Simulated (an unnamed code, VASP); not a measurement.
# HfTe2: VASP beside the unnamed code

Wanted: the spread between two codes on one cell, functional and k mesh. The cell is taken from a series of runs on this material, whose earlier steps may have relaxed, scaled, displaced or heated it; both programs get it as it stands.

Program: the unnamed code. Level of theory: plane waves, with VASP 6.6.1 beside it; LDA. Results are calculated unless marked as measured.

## 1. The starting structure

The cell holds 3 atoms: 1 Hf and 2 Te. Cell: a = 3.726 Å, b = 3.726 Å, c = 31.000 Å, α = 90.0°, β = 90.0°, γ = 120.0°. Vacuum lies along c.

## 2. The unnamed code: zone-centre phonons, LDA

The unnamed code runs on its PAW soft_1 files.

Second derivatives magnify differences that forces hide, and they need a tight electronic threshold.

input.yaml reads:

```yaml
crystal:
  lattice:
    - [3.7258824733, 0.0, 0.0]
    - [-1.8629412366, 3.2267088734, 0.0]
    - [0.0, 0.0, 31.0]
  atoms:
    - { symbol: Hf, position: [0.3333333333, 0.6666666667, 0.3225806452] }
    - { symbol: Te, position: [0.6666666667, 0.3333333333, 0.3824332767] }
    - { symbol: Te, position: [0.6666666667, 0.3333333333, 0.2627280137] }
  periodic: [true, true, false]
kpoints:
  mp_grid: { grid: [12, 12, 1] }
hamiltonian:
  xc: lda
  pseudopotentials: { kind: paw, paw: { folder: soft_1 }, xc_functional: pbe }
scf:
  occupations: { method: gaussian, width: 0.02 }
output:
  eigenvalues: true
phonons:
  method: dfpt
```

Run with:

```
$ dft run input.yaml --threads 4 --pin off --max-ram 16384MiB --backend cpu --events-out ev --progress --plain --runs-dir out
```

Numbers of over 12 decimals in the logs are rounded to 6 here.

Output:

```text
Warning: crystal.symmetry: narrowed to the stabiliser of the run's FFT grids — unitary ops 12 → 6. A phonons.method: dfpt run fills in the rows of the dynamical matrix that it does not solve by its symmetry operations, which is exact only for operations that map its FFT grids onto themselves: filled in by any other, the frequencies could depend on the order in which like atoms are typed, or, by more than the grids' own error, on where the crystal sits among the grids' points. Excluded: 6 operations. The run can therefore solve more perturbations, solve them on more k-points, or both, and cost more. [rest of the remark cut]
Engine: dft, aarch64-unknown-linux-gnu
Pseudopotentials: kind: paw
Pseudopotential: Hf, paw, valence charge 26, recommended cutoff 420 eV (normal), soft_1/Hf.paw
Pseudopotential: Te, paw, valence charge 16, recommended cutoff 420 eV (normal), soft_1/Te.paw
Functional definition: SPW92
  exchange = slater_x
  correlation = pw_c
Crystal: 3 atoms, lattice volume = 372.692 Å³
Basis set: ecut = 420 eV, 7327 PW (Γ), exchange–correlation on 50×50×432 points (8 copies of the dense FFT grid, shifted against one another)
Bands: 35, of which v1, the nominal top of the filled ones, is band 29 counted from 1 (28 counted from 0)
Symmetry: 12 space group operations
k-points: 43 of 144 (irreducible under 2 space group operations, time reversal used)
Non-local potential: Hf, projectors of the file, l = 0: 3, l = 1: 2, l = 2: 2, l = 3: 3
Non-local potential: Te, projectors of the file, l = 0: 2, l = 1: 2, l = 2: 2, l = 3: 1
PAW form: soft (Blöchl's): semilocal exchange-correlation on the pseudo side does not see the compensation charge
PAW frozen core: Hf, regenerated for the run's functional, and the local potential with it (the file was generated under x = pbe(κ = 0.804, μ = 0.219515), c = pbe(β = 0.066725))
PAW frozen core: Te, regenerated for the run's functional, and the local potential with it (the file was generated under x = pbe(κ = 0.804, μ = 0.219515), c = pbe(β = 0.066725))
PAW one-centre angular grid: Hf, 590 points (default); XC on 64 Gauss nodes
PAW one-centre angular grid: Te, 590 points (default); XC on 64 Gauss nodes
Initial density: superposition of atomic densities (neutral atoms: chi_scale 0, normalization atom)
Initial wavefunctions: pseudopotential atomic-orbital guess
Functional: x = slater, c = lda
iter 1 solved again at ethr=1.93e-3 eV; its pass at ethr=3.10e-3 eV (dr2=1.12e0 eV) is discarded
SCF iter   1: F=—  HF=-29134.182807 eV  |F-HF|=—  |Δ(HF+E_count)|=         —  Δρ=1.38e-2  dr2=1.14e0  ethr=1.93e-3  ⟨swp⟩=1.6  Hψ=11805  notcnv=0
preconditioner: auto → Resta (q_TF=auto, 2.001 Å⁻¹)  ε∞=1.9  [insulator: Δε(μ)=0.101 eV  Ē_g=11.220 eV  σ=0.020 eV  W_gap=1.00  n_scr=48 (ndim 8)  ℏωp=10.5 eV  f_vac=0.748  D(μ)=0.00/eV (n_scr^D=0)  ε∞_Penn≈1.9  vacuum switching on, ρ_ref=9.1e-3 e/Å³]
SCF iter   2: F=—  HF=-29133.855950 eV  |F-HF|=—  |Δ(HF+E_count)|=   3.27e-1  Δρ=6.18e-3  dr2=1.43e-1  ethr=1.93e-3  ⟨swp⟩=3.7  Hψ=2880  notcnv=0  defer=6
preconditioner: auto → LDOS  [insulator: Δε(μ)=0.141 eV  Ē_g=11.377 eV  σ=0.020 eV  W_gap=0.67  n_scr=48 (ndim 8)  ℏωp=10.5 eV  f_vac=0.749  D(μ)=2.23/eV (n_scr^D=10)  ε∞_Penn≈1.9  β→1.0]
SCF iter   3: F=—  HF=-29133.830574 eV  |F-HF|=—  |Δ(HF+E_count)|=   2.54e-2  Δρ=1.80e-3  dr2=2.14e-2  ethr=2.46e-4  ⟨swp⟩=3.8  Hψ=3486  notcnv=0  defer=15
SCF iter   4: F=—  HF=-29133.827084 eV  |F-HF|=—  |Δ(HF+E_count)|=   3.49e-3  Δρ=1.20e-3  dr2=4.56e-3  ethr=3.68e-5  ⟨swp⟩=4.1  Hψ=3840  notcnv=0  defer=29
SCF iter   5: F=—  HF=-29133.824420 eV  |F-HF|=—  |Δ(HF+E_count)|=   2.66e-3  Δρ=3.18e-4  dr2=6.30e-4  ethr=7.87e-6  ⟨swp⟩=2.9  Hψ=3594  notcnv=0  defer=31
SCF iter   6: F=—  HF=-29133.824425 eV  |F-HF|=—  |Δ(HF+E_count)|=   5.42e-6  Δρ=1.30e-4  dr2=1.23e-4  ethr=1.09e-6  ⟨swp⟩=3.4  Hψ=3248  notcnv=0  defer=31
SCF iter   7: F=—  HF=-29133.824453 eV  |F-HF|=—  |Δ(HF+E_count)|=   2.79e-5  Δρ=4.28e-5  dr2=6.53e-6  ethr=2.12e-7  ⟨swp⟩=2.9  Hψ=2273  notcnv=0  defer=31
SCF iter   8: F=—  HF=-29133.824448 eV  |F-HF|=—  |Δ(HF+E_count)|=   4.86e-6  Δρ=9.20e-6  dr2=2.72e-7  ethr=1.13e-8  ⟨swp⟩=3.1  Hψ=2906  notcnv=0  defer=31
SCF iter   9: F=—  HF=-29133.824529 eV  |F-HF|=—  |Δ(HF+E_count)|=   8.08e-5  Δρ=2.20e-6  dr2=1.43e-8  ethr=4.69e-10  ⟨swp⟩=3.4  Hψ=3335  notcnv=0  defer=31
SCF iter  10: F=—  HF=-29133.824529 eV  |F-HF|=—  |Δ(HF+E_count)|=   7.94e-8  Δρ=4.67e-7  dr2=8.31e-10  ethr=2.46e-11  ⟨swp⟩=3.3  Hψ=3216  notcnv=0  defer=31
SCF iter  11: F=—  HF=-29133.824529 eV  |F-HF|=—  |Δ(HF+E_count)|=   4.54e-9  Δρ=1.10e-7  dr2=4.41e-11  ethr=1.43e-12  ⟨swp⟩=3.0  Hψ=3045  notcnv=0  defer=31
SCF iter  12: F=-29133.824529 eV  HF=-29133.824529 eV  |F-HF|=4.37e-11  |Δ(HF+E_count)|=  7.71e-10  Δρ=3.72e-8  dr2=9.61e-12  ethr=1.00e-12  ⟨swp⟩=16.7  Hψ=11641  notcnv=0
SCF 1 converged in 12 iterations: F = -29133.824529 eV  dr2 = 9.61e-12
  Residual-converged pass: ⟨swp⟩=1.0  Hψ=1682  notcnv=0  max |occ|·‖R‖ = 7.1e-9 eV (tolerance 1.0e-8 eV)  dr2=9.61e-12  dr2_onsite=1.00e-12  max |Δocc| = 1.1e-11
  greatest PAW one-centre occupation: 0.999 electrons in one spin orbital (limit 2), on the Te atom at site 1 (counted from 0), in its partial waves of l = 2
DFPT response loops at Γ: preconditioner auto → none (partly filled bands, converged f_vac=0.753); β = 0.50; Broyden in place of MSR1
SCF converged after 12 iterations
Free energy (F): -29133.824529 eV
Harris-Foulkes:  -29133.824529 eV  (|F-HF|=4.37e-11)
Internal energy: -29133.824082 eV  (E = F + TS)
E sigma→0 (E₀):  -29133.824305 eV
Entropy (-TS):   -0.000447 eV (-0.149 meV/atom)
Fermi energy:    -5.396529 eV
--- Per-component energies (eV) ---
  E_band       = -1575.929627
  E_kinetic    = 758.245690
  E_local      = -163842.899115  (includes V_loc(G=0)·N_el)
  E_nonlocal   = 218.171202
  E_hartree    = 81309.269977
  E_xc         = -508.480384
  E_vxc        = -460.385743  (∫ρ·V_xc dr)
  E_paw        = -16494.587302  (= ΣΔE_a)
  E_vpaw       = -867.601382  (= ΣTr[D̂ρ^β])
  E_aug_tail   = 0.000268  (compensation charges beyond the density's cutoff)
  E_ewald      = 69422.641209
  E_core_change = 3.814372  (= ΣΔE_core)
  E_smearing   = -0.000447  (= −TS)
  E_closure    = 0.000000  (closes the sum)
  Σ components = -29133.824529   (vs F -29133.824529, Δ=0.00e0)
--- Band table (eV; the first three rows and the last of 43) ---
  k-point 0: bands = [... 25 lower, -6.2635, -6.2635, -5.2666, -5.2666, -4.3703, -1.8219 (-1.8218°), -1.8219 (-1.8218°), -1.6919, ... 2 higher]
  k-point 1: bands = [... 25 lower, -6.6099, -6.2069, -5.4587, -5.4353, -4.3963, -2.1009, -1.9882, -1.8034 (-1.8034°), ... 2 higher]
  k-point 2: bands = [... 25 lower, -7.0105, -6.0589, -5.9208, -5.8224, -4.5632, -2.5416, -2.0750, -2.0298, ... 2 higher]
  k-point 42: bands = [... 25 lower, -8.2208, -7.5836, -7.5676, -6.2776, -4.6433, -2.4415, -1.7716, -1.7262, ... 2 higher]
  ° read free of the cell's end (the report's vacuum.weakly_bound_levels)
--- Phonons (Γ-DFPT): 6 representative perturbations + reference, on 43 of 144 k-points (Σ response iterations 29) ---
  ASR residual: 4.196e-5 → 0.000e0 eV/Å²; symmetrization residual: 3.383e-5 eV/Å²
  The last average, over the group as it would stand without the narrowing to the FFT grids, took up to 4.845e-5 eV/Å² of the zone centre's force constants
  ASR residual per site (eV/Å²): 3.43e-5 3.04e-5 4.20e-5
  Γ frequencies (cm⁻¹): 0.00 0.00 0.00 65.31 65.31 83.70 83.70 160.38 185.46
  non-analytic LO–TO correction: not included (Born effective charges unavailable; polar crystals: no LO–TO splitting at Γ)
```

It took 2 min on 4 threads of Arm Neoverse V2, shared host; peak memory 1.9 GiB.

(Part 1 of 2 ends here.)

[Lines on the potential files, build, host, timing and source positions are cut from VASP's logs without a mark.]

[Logs are printed without paths, hosts, clocks, repeated set-up lines and the standing remarks that a program may print on its own settings, such as how far it seeks lower states.]

[Hosts, paths, dates, database ids (printed as entryN), source tags and the programs' standing remarks are cut or masked in the printed files.]

[VASP runs that did not converge can be left out without a line of their own.]
